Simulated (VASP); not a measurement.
Output of a VASP run:

OUTCAR:
```
 ion  position               nearest neighbor table
   1  0.000  0.000  0.000-   2 2.75   2 2.75   2 2.75   2 2.75   2 2.75   2 2.75
   2  0.500  0.500  0.500-   1 2.75   1 2.75   1 2.75   1 2.75   1 2.75   1 2.75
  LATTYP: Found a face centered cubic cell.
 ALAT       =     5.5042082696
 Subroutine PRICEL returns:
 Original cell was already a primitive cell.
 Subroutine GETGRP returns: Found 48 space group operations
The static configuration has the point symmetry O_h .
The dynamic configuration has the point symmetry O_h .
 Subroutine INISYM returns: Found 48 space group operations
 Subroutine IBZKPT returns following result:
 Found     16 irreducible k-points:

 Following reciprocal coordinates:
            Coordinates               Weight
  0.000000  0.000000  0.000000      1.000000
  0.166667  0.000000  0.000000      8.000000
  0.333333  0.000000  0.000000      8.000000
  0.500000  0.000000  0.000000      4.000000
  0.166667  0.166667  0.000000      6.000000
  0.333333  0.166667  0.000000     24.000000
  0.500000  0.166667  0.000000     24.000000
 -0.333333  0.166667  0.000000     24.000000
 -0.166667  0.166667  0.000000     12.000000
  0.333333  0.333333  0.000000      6.000000
  0.500000  0.333333  0.000000     24.000000
 -0.333333  0.333333  0.000000     12.000000
  0.500000  0.500000  0.000000      3.000000
  0.500000  0.333333  0.166667     24.000000
 -0.333333  0.333333  0.166667     24.000000
 -0.333333  0.500000  0.166667     12.000000
 Subroutine IBZKPT_HF returns following result:
   k-points           NKPTS =     16   k-points in BZ     NKDIM =    216   number of bands    NBANDS=      8
   number of dos      NEDOS =    301   number of ions     NIONS =      2
   total plane-waves  NPLWV =  27000
   dimension x,y,z NGX =    30 NGY =   30 NGZ =   30
   dimension x,y,z NGXF=    60 NGYF=   60 NGZF=   60
   ions per type =               1   1
   PREC   = accura    normal or accurate (medium, high low for compatibility)
   ISTART =      1    job   : 0-new  1-cont  2-samecut
   ICHARG =      0    charge: 1-file 2-atom 10-const
   ISPIN  =      1    spin polarized calculation?
   LNONCOLLINEAR =      F non collinear calculations
   LSORBIT =      F    spin-orbit coupling
   INIWAV =      1    electr: 0-lowe 1-rand  2-diag
   ENCUT  =  520.0 eV  38.22 Ry    6.18 a.u.   7.24  7.24  7.24*2*pi/ulx,y,z
   NELM   =     60;   NELMIN=  2; NELMDL=  0     # of ELM steps
   EDIFF  = 0.1E-05   stopping-criterion for ELM
   LREAL  =      F    real-space projection
   NLSPLINE    = F    spline interpolate recip. space projectors
   LMAXMIX     =    4 max onsite mixed and CHGCAR
   VOSKOWN=      0    Vosko Wilk Nusair interpolation
   EDIFFG = 0.1E-04   stopping-criterion for IOM
   NSW    =      0    number of steps for IOM
   NBLOCK =      1;   KBLOCK =      1    inner block; outer block
   IBRION =     -1    ionic relax: 0-MD 1-quasi-New 2-CG
   NFREE  =      0    steps in history (QN), initial steepest desc. (CG)
   ISIF   =      2    stress and relaxation
   ISYM   =      3    0-nonsym 1-usesym 2-fastsym
   TEIN   =    0.0    initial temperature
   TEBEG  =    0.0;   TEEND  =   0.0 temperature during run
   SMASS  =  -3.00    Nose mass-parameter (am)
   PSTRESS=    0.0 pullay stress
   NELECT =       8.0000    total number of electrons
   EFERMI =   0.00;   METHOD = LEGACY
   ISMEAR =     0;   SIGMA  =   0.05  broadening in eV -4-tet -1-fermi 0-gaus
   IALGO  =     38    algorithm
   LDIAG  =      T    sub-space diagonalisation (order eigenvalues)
   IMIX   =      1    mixing-type and parameters
     AMIX     =   0.40;   BMIX     =  1.00
     AMIX_MAG =   1.60;   BMIX_MAG =  1.00
     AMIN     =   0.10
   GGA     = PE    functional components
   VOSKOWN =     0    Vosko Wilk Nusair interpolation
   LHFCALC =     T    Hartree Fock is set to
   NKREDX  =     1    reduce k-point grid by
   AEXX    =    0.2500 exact exchange contribution
   HFSCREEN=    0.0000 screening length (either q_TF or 0.3 A-1)
   HFRCUT  =   -1.0000 spherical cutoff for potential kernel
...
```

OSZICAR:
```
       N       E                     dE             d eps       ncg     rms          rms(c)
DAV:   1    -0.929447134430E+01   -0.92945E+01   -0.36808E-01   256   0.461E+00    0.154E+00
DAV:   2    -0.929782638700E+01   -0.33550E-02   -0.68953E-03   344   0.622E-01    0.104E+00
DAV:   3    -0.929714391934E+01    0.68247E-03   -0.24922E-04   296   0.141E-01    0.603E-01
DAV:   4    -0.929686032289E+01    0.28360E-03   -0.13878E-04   280   0.829E-02    0.343E-01
DAV:   5    -0.929676484350E+01    0.95479E-04   -0.59061E-05   304   0.534E-02    0.193E-01
DAV:   6    -0.929673167681E+01    0.33167E-04   -0.17210E-05   304   0.302E-02    0.106E-01
DAV:   7    -0.929671975973E+01    0.11917E-04   -0.51080E-06   320   0.175E-02    0.576E-02
DAV:   8    -0.929671554348E+01    0.42162E-05   -0.17857E-06   272   0.107E-02    0.306E-02
DAV:   9    -0.929671410227E+01    0.14412E-05   -0.65230E-07   128   0.675E-03    0.160E-02
DAV:  10    -0.929671363316E+01    0.46911E-06   -0.27408E-07   144   0.481E-03
   1 F= -.92967136E+01 E0= -.92967136E+01  d E =-.345980E-11
       N       E                     dE             ncg
```

OUTCAR:
```
------------------------ aborting loop because EDIFF is reached ----------------------------------------
  FORCE on cell =-STRESS in cart. coord.  units (eV):
  Direction    XX          YY          ZZ          XY          YZ          ZX
  --------------------------------------------------------------------------------------
  Total       -0.4237490     -0.4237490     -0.4237490      0.0000000     -0.0000000      0.0000000
  in kB      -16.2852585    -16.2852585    -16.2852585      0.0000000     -0.0000000      0.0000000
  external PRESSURE =     -16.2852585 kB  Pullay stress =       0.0000000 kB
  volume of cell :       41.69
      direct lattice vectors                 reciprocal lattice vectors
     0.000000000  2.752104135  2.752104135    -0.181679172  0.181679172  0.181679172
     2.752104135  0.000000000  2.752104135     0.181679172 -0.181679172  0.181679172
     2.752104135  2.752104135  0.000000000     0.181679172  0.181679172 -0.181679172
 POSITION                                       TOTAL-FORCE (eV/Angst)
 -----------------------------------------------------------------------------------
      0.00000      0.00000      0.00000         0.000000      0.000000      0.000000
      2.75210      2.75210      2.75210        -0.000000     -0.000000     -0.000000
 -----------------------------------------------------------------------------------
    total drift:                               -0.000000     -0.000000     -0.000000
  FREE ENERGIE OF THE ION-ELECTRON SYSTEM (eV)
  ---------------------------------------------------
  free  energy   TOTEN  =        -9.2967136332 eV

  energy  without entropy=       -9.2967136332  energy(sigma->0) =       -9.29671363

  exchange ACFDT corr.  =         0.00000000  see jH, gK, PRB 81, 115126
```
(Selected blocks of OUTCAR.)

POSCAR:
```
MgSe
1
    0.0000000000     2.7521041348     2.7521041348
    2.7521041348     0.0000000000     2.7521041348
    2.7521041348     2.7521041348     0.0000000000
Mg Se
1 1
Direct
  0.0000000000   0.0000000000   0.0000000000
  0.5000000000   0.5000000000   0.5000000000
```

Question: Reconstruct the remaining input files.

Answer: This is not unique; one that fits is the input of the run itself, PBE0 hybrid, plane waves, VASP's PBE PAW potentials (set 64).

**INCAR**
```
SYSTEM = MgSe
PREC = Accurate
ENCUT = 520
EDIFF = 1E-6
NELM = 60
ALGO = Normal
LREAL = .FALSE.
LASPH = .TRUE.
ISMEAR = 0
SIGMA = 0.05
GGA = PE
AEXX = 0.25
HFRCUT = -1
LHFCALC = .TRUE.
PRECFOCK = Fast
ISYM = 3
LMAXMIX = 4
LWAVE = .FALSE.
LCHARG = .FALSE.
ISIF = 2
```

KPOINTS:
```
Automatic mesh
0
Gamma
6 6 6
0 0 0
```

KPOINTS_OPT:
```
named points and PBE's band edges
8
Reciprocal
  0.000000   0.000000   0.000000 1 ! GAMMA
  0.500000   0.000000   0.500000 1 ! X
  0.500000   0.500000   0.500000 1 ! L
  0.500000   0.250000   0.750000 1 ! W
  0.375000   0.375000   0.750000 1 ! K
  0.625000   0.250000   0.625000 1 ! U
  0.035710   0.000000   0.035710 1 ! near an edge
  0.464290   0.000000   0.464290 1 ! near an edge
```

POTCAR, in this order: Mg Se (PBE.64 set). Program: vasp_std. Read from the step before: WAVECAR.

The compound is MgSe in the rock salt structure. It was relaxed first.
